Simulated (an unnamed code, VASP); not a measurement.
## CSeS in two plane-wave programs

Wanted: the spread between two codes on one cell, functional and k mesh. The cell is generated by rule, not measured, and may not be a known phase. The two relaxations start from unlike cells of this crystal (the structure described is the unnamed code's start), so only their ends are compared.

Main program and level: unnamed code; plane waves, with VASP 6.6.1 beside it; PBEsol.

The structure was built from a prototype and need not be the compound's stable phase.

### 1. The structure

The structure is trigonal, space group R3m (No. 160). Conventional cell: a = 6.778 Å, b = 6.778 Å, c = 7.010 Å, α = 90.00°, β = 90.00°, γ = 120.00°. C has 1 S at 1.55 Å and 1 Se at 1.70 Å nearest. Nearest to S lie 1 C at 1.55 Å. Nearest to Se lie 1 C at 1.70 Å. Farther neighbours and most contacts between anions are not listed.

Structure file:

```xyz
3
Lattice="3.3888 1.9565 2.3366 -3.3888 1.9565 2.3366 0.0000 -3.9131 2.3366" Properties=species:S:1:pos:R:3 pbc="T T T"
C     0.0000    0.0000    5.3974
S     0.0000    0.0000    3.8434
Se    0.0000    0.0000    0.0837
```

### 2. VASP: relaxation of cell and atoms, PBEsol

The relaxed volume is the usual yardstick between codes: in a stiff, nearly cubic crystal its relative difference is about their pressure difference at one cell divided by the bulk modulus.

Lines of VASP's logs that name or quote its potential files are left out.

INCAR reads:

```
SYSTEM = CSeS
PREC = Accurate
ENCUT = 600
EDIFF = 1E-07
NELM = 120
ISMEAR = 0
SIGMA = 0.02
LREAL = .FALSE.
ALGO = Normal
GGA = PS
NBANDS = 14
LORBIT = 11
LWAVE = .FALSE.
LCHARG = .FALSE.
ISIF = 3
IBRION = 2
NSW = 80
EDIFFG = -0.005
LASPH = .TRUE.
GGA_COMPAT = .FALSE.
NELMIN = 4
EFERMI = MIDGAP
KPAR = 2
```

POSCAR reads:

```
CSeS
1.0
    3.3079649625      1.9098529682      2.2864121663
   -3.3079649625      1.9098529682      2.2864121663
    0.0000000000     -3.8197108236      2.2864082578
C S Se
1 1 1
Direct
    0.7693947200      0.7693947200      0.7693947584
    0.5434310013      0.5434310013      0.5434310674
    0.0173744872      0.0173744872      0.0173744721
```

KPOINTS reads:

```
Automatic mesh
0
Gamma
6 6 6
0 0 0
```

Potentials, in the order of the species: C, S and Se (PBE family, release 64).

Run with:

```bash
mpirun -np 2 vasp_std
```

Numbers of over 12 decimals in the logs are rounded to 6 here.

What it wrote:

```text
[banner, memory and clock lines left out]
running    2 mpi-ranks, on    1 nodes
 distrk:  each k-point on    1 cores,    2 groups
 distr:  one band on    1 cores,    1 groups

 POSCAR found type information on POSCAR C S Se
 POSCAR found :  3 types and       3 ions
|                                                                             |
|               ----> ADVICE to this user running VASP <----                  |
|                                                                             |
|     You enforced a specific xc type in the INCAR file but a different       |
|     [... a line on the potential file left out ...]
|     I HOPE YOU KNOW WHAT YOU ARE DOING!                                     |
|                                                                             |

 LDA part: xc-table for (Slater+PW92), standard interpolation
 POSCAR, INCAR and KPOINTS ok, starting setup
 FFT: planning ... GRIDC
 FFT: planning ... GRID_SOFT
 FFT: planning ... GRID
 WAVECAR not read
 entering main loop
       N       E                     dE             d eps       ncg     rms          rms(c)
DAV:   1     0.725779248429E+02    0.72578E+02   -0.68275E+03   896   0.104E+03
DAV:   2    -0.104680428580E+02   -0.83046E+02   -0.76873E+02  1202   0.172E+02
DAV:   3    -0.170109496594E+02   -0.65429E+01   -0.64847E+01  1130   0.520E+01
DAV:   4    -0.171126890174E+02   -0.10174E+00   -0.10160E+00  1184   0.778E+00
DAV:   5    -0.171149676396E+02   -0.22786E-02   -0.22784E-02  1154   0.115E+00    0.163E+01
DAV:   6    -0.161942921088E+02    0.92068E+00   -0.17943E+00   946   0.120E+01    0.694E+00
DAV:   7    -0.161173338751E+02    0.76958E-01   -0.50158E-01  1076   0.518E+00    0.491E+00
DAV:   8    -0.161081561825E+02    0.91777E-02   -0.10827E-01  1184   0.201E+00    0.611E-01
DAV:   9    -0.161029239698E+02    0.52322E-02   -0.12479E-02  1172   0.885E-01    0.694E-01
DAV:  10    -0.161029583711E+02   -0.34401E-04   -0.27586E-03  1082   0.331E-01    0.228E-01
DAV:  11    -0.161028374862E+02    0.12088E-03   -0.34125E-04  1178   0.136E-01    0.176E-01
DAV:  12    -0.161028687807E+02   -0.31295E-04   -0.13029E-04  1094   0.830E-02    0.261E-02
DAV:  13    -0.161028703419E+02   -0.15612E-05   -0.26136E-06  1250   0.108E-02    0.143E-02
DAV:  14    -0.161028709583E+02   -0.61642E-06   -0.18438E-06  1100   0.990E-03    0.856E-03
DAV:  15    -0.161028710599E+02   -0.10163E-06   -0.74525E-07  1232   0.585E-03    0.433E-03
DAV:  16    -0.161028710518E+02    0.81729E-08   -0.23911E-08   778   0.116E-03
   1 F= -.16102871E+02 E0= -.16102871E+02  d E =-.161029E+02
[...]
2 F= -.16102871E+02 E0= -.16102871E+02  d E =-.131141E-06
[...]
3 F= -.16102873E+02 E0= -.16102873E+02  d E =-.240465E-05
[...]
4 F= -.16102877E+02 E0= -.16102877E+02  d E =-.374398E-05
 ZBRENT: can't locate minimum, use default step
 trial-energy change:   -0.000004  1 .order   -0.000003   -0.000003   -0.000003
 step:   0.6235(harm=  0.6235)  dis= 0.00004  next Energy=   -16.102888 (dE=-0.143E-04)
 bond charge predicted
       N       E                     dE             d eps       ncg     rms          rms(c)
DAV:   1    -0.161029314465E+02   -0.54188E-04   -0.97920E-04   896   0.192E-01    0.306E-02
DAV:   2    -0.161028958286E+02    0.35618E-04   -0.53303E-05  1052   0.527E-02    0.175E-02
DAV:   3    -0.161028883913E+02    0.74373E-05   -0.17465E-05  1136   0.244E-02    0.521E-03
DAV:   4    -0.161028871140E+02    0.12773E-05   -0.37984E-06  1178   0.106E-02    0.547E-03
DAV:   5    -0.161028869181E+02    0.19594E-06   -0.86335E-08   754   0.222E-03    0.255E-03
DAV:   6    -0.161028867726E+02    0.14546E-06   -0.35993E-08   604   0.149E-03    0.264E-04
DAV:   7    -0.161028867872E+02   -0.14600E-07   -0.73022E-09   526   0.700E-04
   5 F= -.16102887E+02 E0= -.16102887E+02  d E =-.133308E-04
 curvature:  -1.37 expect dE=-0.108E-04 dE for cont linesearch -0.769E-05
 trial: gam=-0.18605 g(F)=  0.187E-05 g(S)=  0.604E-05 ort = 0.188E-04 (trialstep = 0.249E+00)
 search vector abs. value=  0.308E-05
 reached required accuracy - stopping structural energy minimisation
```

From OUTCAR (step 2):

```text
ion  position               nearest neighbor table
   1  0.769  0.769  0.769-   2 1.55   3 1.70
   2  0.543  0.543  0.543-   1 1.55
   3  0.017  0.017  0.017-   1 1.70

  LATTYP: Found a trigonal (rhomboedric) cell.
 ALAT       =     4.4517245139
 COS(alpha) =    -0.1043207573

 Subroutine GETGRP returns: Found  6 space group operations
 (whereof  6 operations were pure point group operations)

The static configuration has the point symmetry C_3v.

 Found     32 irreducible k-points:

   k-points           NKPTS =     32   k-points in BZ     NKDIM =     32   number of bands    NBANDS=     14

   dimension x,y,z NGX =    36 NGY =   36 NGZ =   36
   dimension x,y,z NGXF=    72 NGYF=   72 NGZF=   72

   ENCUT  =  600.0 eV  44.10 Ry    6.64 a.u.   8.89  8.89  8.89*2*pi/ulx,y,z

   NELECT =      16.0000    total number of electrons

 k-points in reciprocal lattice and weights: Automatic mesh
   0.00000000  0.00000000  0.00000000       0.005
   0.16666667  0.00000000 -0.00000000       0.028
   0.33333333 -0.00000000 -0.00000000       0.028
   0.50000000 -0.00000000  0.00000000       0.014
   0.16666667  0.16666667 -0.00000000       0.028
   0.33333333  0.16666667  0.00000000       0.056
   0.50000000  0.16666667  0.00000000       0.056
  -0.33333333  0.16666667  0.00000000       0.056
  -0.16666667  0.16666667  0.00000000       0.028
[...]
-0.33333333  0.50000000  0.33333333       0.028
   0.50000000  0.50000000  0.50000000       0.005

 average (electrostatic) potential at core
       1 -55.9515       2 -91.5784       3 -57.7582

 E-fermi :   0.8928

 k-point     1 :       0.0000    0.0000    0.0000
  band No.  band energies     occupation
    ...
      4      -4.3691      2.00000
      5      -3.2327      2.00000
      6      -3.2327      2.00000
      7      -1.3642      2.00000
      8      -1.3642      2.00000
      9       2.4631      0.00000
     10       2.4631      0.00000
     11       4.1669      0.00000
     12       5.4296      0.00000
     13       8.8638      0.00000
    ...

 k-point     2 :       0.1667    0.0000   -0.0000
  band No.  band energies     occupation
    ...
      4      -4.5756      2.00000
      5      -3.4464      2.00000
      6      -3.2513      2.00000
      7      -1.3031      2.00000
      8      -1.2569      2.00000
      9       2.4000      0.00000
     10       2.5472      0.00000
     11       4.6554      0.00000
     12       5.6852      0.00000
     13       8.4262      0.00000
    ...

 k-point     3 :       0.3333   -0.0000   -0.0000
  band No.  band energies     occupation
    ...
      4      -5.0652      2.00000
      5      -3.7406      2.00000
      6      -3.2843      2.00000
      7      -1.3270      2.00000
      8      -1.0286      2.00000
      9       2.2439      0.00000
     10       2.9094      0.00000
     11       5.6849      0.00000
     12       6.2735      0.00000
     13       7.8364      0.00000
    ...

  Total        0.0127003      0.0127003     -0.0072809      0.0000000      0.0000000      0.0000000
  in kB        0.2345015      0.2345015     -0.1344371      0.0000000      0.0000003      0.0000000
  external PRESSURE =       0.1115220 kB  Pullay stress =       0.0000000 kB

  energy-cutoff  :      600.00
  volume of cell :       86.77
      direct lattice vectors                 reciprocal lattice vectors
     3.309836713  1.910933624  2.286516879     0.151064854  0.087217228  0.145782289
    -3.309836713  1.910933624  2.286516879    -0.151064854  0.087217228  0.145782289
    -0.000000000 -3.821872136  2.286512968     0.000000000 -0.174434755  0.145782103

 POSITION                                       TOTAL-FORCE (eV/Angst)
 -----------------------------------------------------------------------------------
     -0.00000     -0.00000      5.27776         0.000000      0.000000     -0.004256
     -0.00000     -0.00000      3.72763        -0.000000     -0.000000      0.004534
     -0.00000     -0.00000      0.11918         0.000000      0.000000     -0.000278
 -----------------------------------------------------------------------------------
    total drift:                               -0.000000      0.000216     -0.000327

  FREE ENERGIE OF THE ION-ELECTRON SYSTEM (eV)
  ---------------------------------------------------
  free  energy   TOTEN  =       -16.1028867872 eV

  energy  without entropy=      -16.1028867872  energy(sigma->0) =      -16.10288679

 reached required accuracy - stopping structural energy minimisation

 total charge
# of ion       s       p       d       tot
------------------------------------------
    1        0.892   1.535   0.000   2.427
    2        1.356   2.387   0.000   3.743
    3        1.477   2.356   0.080   3.913
--------------------------------------------------
tot          3.725   6.278   0.080  10.083

[... 3 further parts left out ...]
```

CONTCAR:

```
CSeS
   1.00000000000000
     3.3098367131750708    1.9109336240726240    2.2865168788906902
    -3.3098367131750708    1.9109336240726240    2.2865168788906902
    -0.0000000000000000   -3.8218721356868111    2.2865129681870942
  C               S               Se
     1     1     1
Direct
     0.7694037171354481    0.7694037171354481    0.7694037555354439
     0.5434220924175358    0.5434220924175358    0.5434221585175358
     0.0173743989470189    0.0173743989470189    0.0173743838470194
```

The run keeps the 6 symmetry operations of its start, so it cannot find a distortion of lower symmetry.

[end of part 1 of 2]

[Lines on the potential files, build, host, timing and source positions are cut from VASP's logs without a mark.]

[Logs are printed without paths, hosts, clocks, repeated set-up lines and the standing remarks that a program may print on its own settings, such as how far it seeks lower states.]

[Hosts, paths, dates, database ids (printed as entryN), source tags and the programs' standing remarks are cut or masked in the printed files.]

[VASP runs that did not converge can be left out without a line of their own.]
